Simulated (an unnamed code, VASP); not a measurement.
# GeS2 (1T-GeS2 monolayer) in two plane-wave programs, part 2 of 2

One calculation is typed for both programs; each brings its own data sets. How far apart do they land? Of the first pair: The structure shown is the start of the unnamed-code relaxation below; VASP solves that cell, so the two are compared at the walk's first step.

VASP 6.6.1 and the unnamed code.

So far: Set-up; the unnamed code: relaxation, LDA; VASP: single point, LDA, start cell, pair 1.

## Step 3: VASP: single point, LDA, start cell, pair 1 (continued)

Level of this step: LDA; plane waves and PAW (S, Ge_d) (VASP).

Numbers of over 12 decimals in the logs are rounded to 6 here.

OUTCAR, selected parts (step 3):

```text
ion  position               nearest neighbor table
   1  0.667  0.333  0.474-   3 2.18   3 2.18   3 2.18   2 2.68   2 2.68   2 2.68
   2  0.333  0.667  0.526-   3 2.18   3 2.18   3 2.18   1 2.68   1 2.68   1 2.68
   3  0.000  0.000  0.500-   2 2.18   1 2.18   1 2.18   2 2.18   2 2.18   1 2.18

  LATTYP: Found a hexagonal cell.
 ALAT       =     3.4500000000
 C/A-ratio  =    10.0257547826

 Subroutine GETGRP returns: Found 12 space group operations
 (whereof 12 operations were pure point group operations)

The static configuration has the point symmetry D_3d.

 Found     19 irreducible k-points:

   k-points           NKPTS =     19   k-points in BZ     NKDIM =     19   number of bands    NBANDS=     19

   dimension x,y,z NGX =    24 NGY =   24 NGZ =  240
   dimension x,y,z NGXF=    48 NGYF=   48 NGZF=  480

   ENCUT  =  410.0 eV  30.13 Ry    5.49 a.u.   5.70  5.70 57.11*2*pi/ulx,y,z

   NELECT =      26.0000    total number of electrons

 k-points in reciprocal lattice and weights: Automatic mesh
   0.00000000  0.00000000  0.00000000       0.007
   0.08333333 -0.00000000  0.00000000       0.042
   0.16666667  0.00000000  0.00000000       0.042
   0.25000000  0.00000000  0.00000000       0.042
   0.33333333 -0.00000000  0.00000000       0.042
   0.41666667 -0.00000000  0.00000000       0.042
   0.50000000  0.00000000  0.00000000       0.021
   0.08333333  0.08333333  0.00000000       0.042
   0.16666667  0.08333333  0.00000000       0.083
[...]
0.33333333  0.25000000  0.00000000       0.083
   0.33333333  0.33333333  0.00000000       0.014

 dipolmoment           0.000000      0.000000     -0.000000 electrons x Angstroem

 average (electrostatic) potential at core
       1 -96.0386       2 -96.0386       3 -84.6660

 E-fermi :  -3.6489

 k-point     1 :       0.0000    0.0000    0.0000
  band No.  band energies     occupation
    ...
      9      -7.3816      2.00000
     10      -7.3816      2.00000
     11      -7.0868      2.00000
     12      -7.0868      2.00000
     13      -5.1702      2.00000
     14      -3.1612      0.00012
     15      -1.4640      0.00000
     16       0.0904      0.00000
     17       0.0904      0.00000
     18       1.2040      0.00000
    ...

 k-point     2 :       0.0833   -0.0000    0.0000
  band No.  band energies     occupation
    ...
      9      -8.3424      2.00000
     10      -8.1651      2.00000
     11      -6.9782      2.00000
     12      -6.3259      2.00000
     13      -4.7030      2.00000
     14      -2.5489      0.00000
     15      -1.2681      0.00000
     16      -0.1494      0.00000
     17       0.1706      0.00000
     18       1.3155      0.00000
    ...

 k-point     3 :       0.1667    0.0000    0.0000
  band No.  band energies     occupation
    ...
      9      -8.9965      2.00000
     10      -8.6608      2.00000
     11      -7.2661      2.00000
     12      -5.6099      2.00000
     13      -4.3301      2.00000
     14      -1.9489      0.00000
     15      -0.8471      0.00000
     16       0.4558      0.00000
     17       0.5317      0.00000
     18       1.3017      0.00000
    ...

  Total       13.2123423     13.2123454     10.0323025     -0.0000000      0.0000000      0.0000000
  in kB       59.3725020     59.3725162     45.0823093     -0.0000000      0.0000000      0.0000000
  external PRESSURE =      54.6091091 kB  Pullay stress =       0.0000000 kB

  energy-cutoff  :      410.00
  volume of cell :      356.54
      direct lattice vectors                 reciprocal lattice vectors
     3.450000000  0.000000000  0.000000000     0.289855072  0.167347884  0.000000000
    -1.725000000  2.987788000  0.000000000     0.000000000  0.334695768  0.000000000
     0.000000000  0.000000000 34.588854000     0.000000000  0.000000000  0.028911047

 POSITION                                       TOTAL-FORCE (eV/Angst)
 -----------------------------------------------------------------------------------
      1.72500      0.99593     16.40000        -0.000000     -0.000000     -5.648809
      0.00000      1.99186     18.18885         0.000000      0.000000      5.648809
      0.00000      0.00000     17.29443        -0.000000     -0.000000      0.000000
 -----------------------------------------------------------------------------------
    total drift:                               -0.000000      0.000373     -0.000000

  FREE ENERGIE OF THE ION-ELECTRON SYSTEM (eV)
  ---------------------------------------------------
  free  energy   TOTEN  =       -12.4119495283 eV

  energy  without entropy=      -12.4119485195  energy(sigma->0) =      -12.41194902

 vacuum level on the upper side and lower side of the slab         1.753         1.753

 total charge
# of ion       s       p       d       tot
------------------------------------------
    1        1.363   2.488   0.000   3.851
    2        1.363   2.488   0.000   3.851
    3        1.052   1.410  10.398  12.861
--------------------------------------------------
tot          3.779   6.386  10.398  20.563

[... 3 further parts left out ...]
```

## Step 4: Comparison

Known differences besides the potentials themselves: the two LDA forms differ slightly; the unnamed code cuts the interaction across the vacuum, VASP repeats the sheet with a dipole correction (LDIPOL); the cutoff is 420 eV in the unnamed code and 410 eV in VASP; VASP's log shows a relativistic correction to its local exchange, the unnamed code's none. Total energies have different zeros and are not compared.

Forces (eV/Å; atoms numbered as in POSCAR):

```csv
atom,"unnamed code x, y, z","VASP x, y, z"
S1,"0.000, 0.000, -5.638","0.000, 0.000, -5.649"
S2,"0.000, 0.000, 5.638","0.000, 0.000, 5.649"
Ge3,"0.000, 0.000, 0.000","0.000, 0.000, 0.000"
```

The forces differ by 5.0 meV/Å r.m.s., which is 0.2 % of the r.m.s. force of 2.663 eV/Å (both taken over all components). Where the cell holds vacuum, a pressure given here is an average over it and none of the material.

## Step 5: unnamed code: relaxation, LDA

This run makes the geometry at which the two programs are then compared.

The structure compared here is the end of the unnamed-code relaxation.

This is the run of step 2 again, met here at its other cell.

## Step 6: VASP: single point, LDA, relaxed cell, pair 2

The same cell, functional (in two slightly different forms), mesh and smearing now go to VASP, with its own data sets.

The input, INCAR:

```
SYSTEM = GeS2
PREC = Accurate
ENCUT = 410
EDIFF = 1E-06
NELM = 120
ISMEAR = -1
SIGMA = 0.05
LREAL = .FALSE.
ALGO = Normal
GGA = CA
NBANDS = 19
LORBIT = 11
LWAVE = .FALSE.
LCHARG = .FALSE.
ISIF = 2
LDIPOL = .TRUE.
IDIPOL = 3
DIPOL = 0.5 0.5 0.5
LVHAR = .TRUE.
LASPH = .TRUE.
GGA_COMPAT = .FALSE.
EFERMI = MIDGAP
NELMDL = -8
```

The input, POSCAR:

```
GeS2
1.0
    3.3684609495      0.0000000000      0.0000000000
   -1.6842304747      2.9171727539      0.0000000000
    0.0000000000      0.0000000000     34.5888543835
S Ge
2 1
Direct
    0.6666666667      0.3333333333      0.4599896592
    0.3333333333      0.6666666667      0.5400103408
    0.0000000000      0.0000000000      0.5000000000
```

The input, KPOINTS:

```
Automatic mesh
0
Gamma
12 12 1
0 0 0
```

PAW data sets: S and Ge_d (LDA family, release 64).

Run with:

```
$ mpirun -np 1 vasp_std
```

What it wrote:

```text
[... set-up lines as in an earlier step ...]
 entering main loop
       N       E                     dE             d eps       ncg     rms          rms(c)
DAV:   1     0.178207518571E+03    0.17821E+03   -0.10089E+04   834   0.100E+03
DAV:   2     0.793034184735E+01   -0.17028E+03   -0.16410E+03   999   0.224E+02
DAV:   3    -0.148261961471E+02   -0.22757E+02   -0.22418E+02   998   0.101E+02
DAV:   4    -0.155704108810E+02   -0.74421E+00   -0.74332E+00  1060   0.231E+01
[...]
DAV:  23    -0.152141161404E+02   -0.19615E-05   -0.27109E-08   734   0.115E-03    0.340E-04
DAV:  24    -0.152141172964E+02   -0.11560E-05   -0.19514E-08   716   0.793E-04    0.246E-04
DAV:  25    -0.152141177082E+02   -0.41184E-06   -0.54763E-09   687   0.543E-04
   1 F= -.15214118E+02 E0= -.15214045E+02  d E =-.145495E-03
```

OUTCAR, selected parts (step 6):

```text
  Total       -0.0515993     -0.0515993     -0.0475700     -0.0000000      0.0000000     -0.0000000
  in kB       -0.2432340     -0.2432340     -0.2242404     -0.0000000      0.0000000     -0.0000000
  external PRESSURE =      -0.2369028 kB  Pullay stress =       0.0000000 kB

 POSITION                                       TOTAL-FORCE (eV/Angst)
 -----------------------------------------------------------------------------------
      1.68423      0.97239     15.91052         0.000000     -0.000000     -0.008254
     -0.00000      1.94478     18.67834        -0.000000      0.000000      0.008254
      0.00000      0.00000     17.29443         0.000000      0.000000      0.000000
 -----------------------------------------------------------------------------------
    total drift:                                0.000000     -0.000000      0.000000

  FREE ENERGIE OF THE ION-ELECTRON SYSTEM (eV)
  ---------------------------------------------------
  free  energy   TOTEN  =       -15.2141177082 eV

  energy  without entropy=      -15.2139722133  energy(sigma->0) =      -15.21404496

[... 1 part as in an earlier step ...]

[... 2 further parts left out ...]
[key lines of the parts left out:]
E-fermi :  -4.3051
```

## Step 7: Differences

The two programs side by side:

```
              quantity  unnamed  VASP  difference
gap on the k mesh (eV)   0.583  0.596      -0.013
```

The largest component of a force difference here is 4 meV/Å. A gap on the mesh is an upper bound, since the band edges may lie between its points. Where the cell holds vacuum, a pressure given here is an average over it and none of the material.

## Step 8: Results

```
r.m.s. force difference (single point, LDA, start cell, pair 1)           : 0.19 % of the r.m.s. force
difference in gap on the k mesh (single point, LDA, relaxed cell, pair 2) : -0.013 eV
```

In words: The difference in gap on the k mesh is -0.013 eV (single point, LDA, relaxed cell, pair 2), within the 0.08 eV picked in this series as the mark of a large difference. Such differences can come from data sets, numerical settings and the points named under the comparisons, not from the functional's error against experiment.

[Lines on the potential files, build, host, timing and source positions are cut from VASP's logs without a mark.]

[Logs are printed without paths, hosts, clocks, repeated set-up lines and the standing remarks that a program may print on its own settings, such as how far it seeks lower states.]

[Hosts, paths, dates, database ids (printed as entryN), source tags and the programs' standing remarks are cut or masked in the printed files.]

[VASP runs that did not converge can be left out without a line of their own.]
